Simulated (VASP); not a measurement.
All values below come from PBEsol GGA, VASP's PBE PAW potentials (set 64) (plane waves; VASP).

A VASP calculation is set up with these files.

POSCAR:
```
ZrO2
1.0
  5.3954080000   0.0000000000   0.0000000000
  0.0000000000   5.1822530000   0.0000000000
  0.0000000000   0.0000000000   5.2092540000
Zr O
4 8
Cart
  0.1633190002   3.8013898656   3.9020438012
  5.2320889998   1.3808631344   1.2974168012
  2.5343849998   3.8013898656   1.2974168012
  2.8610230002   1.3808631344   3.9020438012
  1.2402963910   2.4009378149   2.6090027734
  4.1551116090   2.7813151851   0.0043757734
  1.4574076090   2.4009378149   0.0043757734
  3.9380003910   2.7813151851   2.6090027734
  1.9694857822   4.8331764379   3.1573809419
  3.4259222178   0.3490765621   0.5527539419
  0.7282182178   4.8331764379   0.5527539419
  4.6671897822   0.3490765621   3.1573809419
```

**KPOINTS**
```
Automatic mesh
0
Gamma
3 4 4
0.5 0.5 0.5
```

### INCAR
```
ALGO = Normal
EDIFF = 1E-6
ENCUT = 400
GGA = PS
ISIF = 2
ISMEAR = 0
ISYM = 0
LASPH = .TRUE.
LCHARG = .FALSE.
LMAXMIX = 4
LREAL = .FALSE.
LWAVE = .FALSE.
NELM = 100
PREC = Accurate
SIGMA = 0.01
SYSTEM = ZrO2
```

POTCAR, in this order: Zr_sv O (PBE.64 set). Program: vasp_std.

Output

File OSZICAR:
```
       N       E                     dE             d eps       ncg     rms          rms(c)
DAV:   1     0.803264184901E+03    0.80326E+03   -0.46906E+04  2736   0.140E+03
DAV:   2    -0.731170406292E+02   -0.87638E+03   -0.85165E+03  3441   0.427E+02
DAV:   3    -0.137413609813E+03   -0.64297E+02   -0.64020E+02  3616   0.109E+02
DAV:   4    -0.142083438460E+03   -0.46698E+01   -0.46667E+01  4304   0.238E+01
DAV:   5    -0.142292231077E+03   -0.20879E+00   -0.20878E+00  3583   0.387E+00    0.465E+01
DAV:   6    -0.119908031003E+03    0.22384E+02   -0.12574E+02  3383   0.483E+01    0.204E+01
DAV:   7    -0.119759292459E+03    0.14874E+00   -0.99469E+00  3712   0.127E+01    0.108E+01
DAV:   8    -0.119630557965E+03    0.12873E+00   -0.88253E-01  3367   0.443E+00    0.128E+00
DAV:   9    -0.119634737971E+03   -0.41800E-02   -0.11454E-01  3568   0.125E+00    0.722E-01
DAV:  10    -0.119635271096E+03   -0.53312E-03   -0.26497E-02  3296   0.840E-01    0.269E-01
DAV:  11    -0.119635499766E+03   -0.22867E-03   -0.25130E-03  3376   0.246E-01    0.584E-02
DAV:  12    -0.119635511267E+03   -0.11501E-04   -0.36720E-04  3544   0.865E-02    0.602E-02
DAV:  13    -0.119635501204E+03    0.10062E-04   -0.18352E-04  3312   0.613E-02    0.190E-02
DAV:  14    -0.119635500413E+03    0.79103E-06   -0.27644E-05  3464   0.244E-02    0.846E-03
DAV:  15    -0.119635500724E+03   -0.31092E-06   -0.12311E-06  2016   0.646E-03
   1 F= -.11963550E+03 E0= -.11963550E+03  d E =-.303238E-35
```

File OUTCAR:
```
------------------------ aborting loop because EDIFF is reached ----------------------------------------
  FORCE on cell =-STRESS in cart. coord.  units (eV):
  Direction    XX          YY          ZZ          XY          YZ          ZX
  --------------------------------------------------------------------------------------
  Total      -19.1975731    -20.1988883    -19.1679911      0.0000004     -0.0000836     -0.0000499
  in kB     -211.1730416   -222.1874952   -210.8476404      0.0000045     -0.0009196     -0.0005487
  external PRESSURE =    -214.7360591 kB  Pullay stress =       0.0000000 kB
  volume of cell :      145.65
      direct lattice vectors                 reciprocal lattice vectors
     5.395408000  0.000000000  0.000000000     0.185342795  0.000000000  0.000000000
     0.000000000  5.182253000  0.000000000     0.000000000  0.192966264  0.000000000
     0.000000000  0.000000000  5.209254000     0.000000000  0.000000000  0.191966067
 POSITION                                       TOTAL-FORCE (eV/Angst)
 -----------------------------------------------------------------------------------
      0.16332      3.80139      3.90204         0.146584      0.144386      0.027816
      5.23209      1.38086      1.29742        -0.146566     -0.144388      0.027825
      2.53438      3.80139      1.29742        -0.146575      0.144406      0.027829
      2.86102      1.38086      3.90204         0.146573     -0.144413      0.027796
      1.24030      2.40094      2.60900        -0.158789      0.169893     -0.004071
      4.15511      2.78132      0.00438         0.158785     -0.169879     -0.004072
      1.45741      2.40094      0.00438         0.158773      0.169864     -0.004066
      3.93800      2.78132      2.60900        -0.158786     -0.169881     -0.004077
      1.96949      4.83318      3.15738         0.012901      0.111156     -0.023738
      3.42592      0.34908      0.55275        -0.012909     -0.111159     -0.023752
      0.72822      4.83318      0.55275        -0.012909      0.111168     -0.023747
      4.66719      0.34908      3.15738         0.012918     -0.111153     -0.023743
 -----------------------------------------------------------------------------------
    total drift:                               -0.000017     -0.000005      0.000907
  FREE ENERGIE OF THE ION-ELECTRON SYSTEM (eV)
  ---------------------------------------------------
  free  energy   TOTEN  =      -119.6355007241 eV

  energy  without entropy=     -119.6355007241  energy(sigma->0) =     -119.63550072
```
(Selected blocks of OUTCAR.)

At this cut-off the stress carries a Pulay error, which pulls relaxed volumes low.

The structure comes from a computed database's ZrO2 entry; how it stands against other phases isn't given here. The cell was not relaxed at this level. The run is one of a series of settings (ISYM = 0 against the base run), some of them coarse on purpose.
